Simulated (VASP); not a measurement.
Here is the system:

```xyz
6
Lattice="4.5053 0.0000 0.0000 0.0000 4.5053 0.0000 0.0000 0.0000 3.1767" Properties=species:S:1:pos:R:3 pbc="T T T"
Ir     2.2578     2.2408     1.5677
Ir     0.0405     0.0374    -0.0098
O      3.1056     3.1230     0.0293
O      1.3654     1.3909    -0.0190
O      3.6474     0.8426     1.6085
O      0.8465     3.6285     1.5884
```

These are PBE GGA, VASP's PBE PAW potentials (set 64) (plane waves; VASP) values and carry that method's errors. Numerical set-up: 400 eV cut-off, 7×7×10 Γ-centred mesh, Gaussian smearing of 0.27 eV, potentials Ir O.

At this cut-off the stress carries a Pulay error, which pulls relaxed volumes low.

**Question.** Give the stress tensor in GPa (positive for a compressed cell).

**Answer.** 
```
 0.40   1.09  -0.54
 1.09   0.40  -1.80
-0.54  -1.80   0.41
```
The pressure is its mean diagonal, 0.41 GPa.

The structure comes from a computed database's IrO2 entry; how it stands against other phases isn't given here. The cell was not relaxed at this level, atoms are displaced from their ideal sites.
